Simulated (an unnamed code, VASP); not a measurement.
# H18C11O9 (amorphous polycarbonate of ethylene at 300 K): VASP beside the unnamed code, part 2 of 2

Wanted: the spread between two codes on one cell, functional and k mesh. Of the first pair: The structure shown is the start of the unnamed-code relaxation below; VASP solves that cell, so the two are compared at the walk's first step.

VASP 6.6.1 and the unnamed code.

So far. Step 3 (VASP: single point, LDA, start cell, pair 1): The run ends at a pressure of 5.30 GPa, with forces up to 1.8 eV/Å.

## (4) Differences

Known differences besides the potentials themselves: the two LDA forms differ slightly; fixed occupations in the unnamed code, narrow Gaussian smearing in VASP; the cutoff is 420 eV in the unnamed code and 520 eV in VASP (PREC = Accurate, projectors in real space); VASP's log shows a relativistic correction to its local exchange, the unnamed code's none. Total energies have different zeros and are not compared.

Forces on 7 of the 152 atoms, those with the largest forces and the largest differences (eV/Å; atoms numbered as in POSCAR):

| atom | unnamed code x, y, z | VASP x, y, z |
| --- | --- | --- |
| O49 | -0.736, -0.140, -0.892 | -1.140, -0.221, -1.399 |
| O52 | -0.993, 0.527, 0.210 | -1.545, 0.823, 0.328 |
| O55 | 0.872, 0.759, -0.078 | 1.368, 1.179, -0.120 |
| O58 | 0.657, -0.912, -0.222 | 1.031, -1.436, -0.341 |
| O61 | 0.064, 1.096, 0.331 | 0.126, 1.707, 0.523 |
| O67 | -0.277, -0.170, 1.091 | -0.429, -0.274, 1.718 |
| O76 | 0.445, -1.046, -0.115 | 0.698, -1.639, -0.168 |

The forces differ by 136 meV/Å r.m.s., which is 33.9 % of the r.m.s. force of 0.400 eV/Å (both taken over all components).

## (5) the unnamed code: relaxation, LDA

This run makes the geometry at which the two programs are then compared.

The structure compared here is the end of the unnamed-code relaxation.

This is the run of step 2 again, met here at its other cell.

## (6) VASP: single point, LDA, relaxed atoms in a fixed cell, pair 2

The same cell, functional (in two slightly different forms) and mesh now go to VASP, with its own data sets.

INCAR

```
SYSTEM = H18C11O9
PREC = Accurate
ENCUT = 600
EDIFF = 1E-06
NELM = 120
ISMEAR = 0
SIGMA = 0.01
LREAL = Auto
ALGO = Normal
GGA = CA
NBANDS = 338
LORBIT = 11
LWAVE = .FALSE.
LCHARG = .FALSE.
ISIF = 2
LASPH = .TRUE.
GGA_COMPAT = .FALSE.
EFERMI = MIDGAP
```

POSCAR

```
H18C11O9
1.0
   10.8448200000      0.1090400000     -0.1742400000
    0.1090400000     10.6430800000      0.1185800000
   -0.1742400000      0.1185800000     11.1678000000
C O H
44 36 72
Direct
    0.0859200000      0.5351300000      0.8722600000
    0.0154300000      0.3644800000      0.7654700000
    0.9376100000      0.2179000000      0.6325900000
    0.9617800000      0.1748100000      0.5102200000
    0.0955100000      0.0391600000      0.4176400000
    0.2453000000      0.9185300000      0.3279500000
    0.2774700000      0.0068000000      0.2288700000
    0.3732800000      0.1876300000      0.2965400000
    0.4942100000      0.3587900000      0.3551800000
    0.6123400000      0.3663700000      0.4280100000
    0.7258700000      0.3776700000      0.3541400000
    0.3426400000      0.7387100000      0.5755900000
    0.3629300000      0.7583600000      0.7827300000
    0.3411500000      0.7827400000      0.9895900000
    0.4055800000      0.6906600000      0.0750800000
    0.5082800000      0.7065000000      0.2590000000
    0.6075600000      0.7326700000      0.4421300000
    0.7340700000      0.7628700000      0.4017600000
    0.7284300000      0.9821400000      0.3542200000
    0.6605800000      0.0426800000      0.1618800000
    0.5849000000      0.9899900000      0.0617000000
    0.6439300000      0.8762000000      0.0075000000
    0.7208700000      0.9376400000      0.7152100000
    0.5467600000      0.0516800000      0.6542000000
    0.3781300000      0.1776900000      0.5981000000
    0.3150400000      0.2960700000      0.6329000000
    0.4461000000      0.4503900000      0.7077800000
    0.6077300000      0.5822700000      0.7607100000
    0.7257600000      0.5094300000      0.7818800000
    0.8680200000      0.5949400000      0.6529400000
[... 116 atom lines left out ...]
    0.9750400000      0.0354100000      0.8914600000
    0.1129000000      0.8039100000      0.8010700000
    0.0059200000      0.8996400000      0.7174600000
    0.2567700000      0.9868200000      0.8231600000
    0.2221100000      0.9572400000      0.6690300000
    0.1494100000      0.0847300000      0.7393000000
```

KPOINTS

```
Automatic mesh
0
Gamma
1 1 1
0 0 0
```

PAW data sets: C, O and H (LDA family, release 64).

The run is started by

```bash
export OMP_NUM_THREADS=3
mpirun -np 1 vasp_gam
```

Numbers of over 12 decimals in the logs are rounded to 6 here.

The program printed:

```text
[... set-up lines as in an earlier step ...]
 entering main loop
       N       E                     dE             d eps       ncg     rms          rms(c)
DAV:   1     0.375996419099E+04    0.37600E+04   -0.28566E+05   676   0.149E+03
DAV:   2    -0.674351643887E+03   -0.44343E+04   -0.41941E+04   846   0.340E+02
DAV:   3    -0.104601007776E+04   -0.37166E+03   -0.36805E+03   832   0.100E+02
DAV:   4    -0.105387382053E+04   -0.78637E+01   -0.78287E+01   840   0.158E+01
[...]
DAV:  16    -0.975780076411E+03    0.20860E-04   -0.19773E-05   872   0.247E-02    0.662E-03
DAV:  17    -0.975780073136E+03    0.32746E-05   -0.24606E-05   840   0.162E-02    0.435E-03
DAV:  18    -0.975780073222E+03   -0.86104E-07   -0.70337E-06   824   0.622E-03
   1 F= -.97578007E+03 E0= -.97578007E+03  d E =0.000000E+00
```

OUTCAR, selected parts (step 6):

```text
  FREE ENERGIE OF THE ION-ELECTRON SYSTEM (eV)
  ---------------------------------------------------
  free  energy   TOTEN  =      -975.7800732221 eV

  energy  without entropy=     -975.7800732221  energy(sigma->0) =     -975.78007322
```

The run ends at a pressure of 1.01 GPa, with forces up to 0.59 eV/Å.

## (7) Side by side

What differs besides the data sets and the points named for the pairs above, as far as they apply: the cutoff is 420 eV in the unnamed code and 600 eV in VASP (PREC = Accurate, projectors in real space). Total energies have different zeros and are not compared.

Compared:

| quantity | unnamed code | VASP | difference |
| --- | --- | --- | --- |
| pressure (GPa) | 0.29 | 1.01 | -0.71 |
| gap on the k mesh (eV) | 5.726 | 5.712 | +0.014 |

Forces on 7 of the 152 atoms, those with the largest forces and the largest differences (eV/Å; atoms numbered as in POSCAR):

| atom | unnamed code x, y, z | VASP x, y, z |
| --- | --- | --- |
| O49 | 0.001, -0.001, 0.000 | -0.367, -0.073, -0.445 |
| O55 | 0.005, -0.003, 0.001 | 0.457, 0.370, -0.034 |
| O58 | -0.001, 0.004, 0.005 | 0.334, -0.459, -0.104 |
| O61 | 0.003, 0.002, -0.009 | 0.041, 0.545, 0.156 |
| O67 | 0.003, 0.003, 0.000 | -0.140, -0.086, 0.556 |
| O70 | 0.002, -0.005, 0.011 | 0.046, 0.470, 0.327 |
| O76 | 0.008, -0.001, -0.004 | 0.233, -0.524, -0.079 |

The forces differ by 122 meV/Å r.m.s., where the r.m.s. force is 0.006 eV/Å in the unnamed code and 0.122 eV/Å in VASP: the atoms lie near their places of rest in the unnamed code, so a percentage would say little (all taken over all components). A gap on the mesh is an upper bound, since the band edges may lie between its points.

## (8) What came out

| Property | Result |
| --- | --- |
| r.m.s. force difference (single point, LDA, start cell, pair 1) | 34 % of the r.m.s. force |
| r.m.s. force difference (single point, LDA, relaxed atoms in a fixed cell, pair 2) | 122 meV/Å |
| difference in pressure (single point, LDA, relaxed atoms in a fixed cell, pair 2) | -0.71 GPa |

What this shows: The r.m.s. force difference is 34 % of the r.m.s. force (single point, LDA, start cell, pair 1), beyond the 3 % picked in this series as the mark of a large difference. What causes the difference of the single point, LDA, start cell, pair 1 pair stays open here. What causes the difference of the single point, LDA, relaxed atoms in a fixed cell, pair 2 pair stays open here. Such differences can come from data sets, numerical settings and the points named under the comparisons, not from the functional's error against experiment.

[Lines on the potential files, build, host, timing and source positions are cut from VASP's logs without a mark.]

[Logs are printed without paths, hosts, clocks, repeated set-up lines and the standing remarks that a program may print on its own settings, such as how far it seeks lower states.]

[Hosts, paths, dates, database ids (printed as entryN), source tags and the programs' standing remarks are cut or masked in the printed files.]

[VASP runs that did not converge can be left out without a line of their own.]
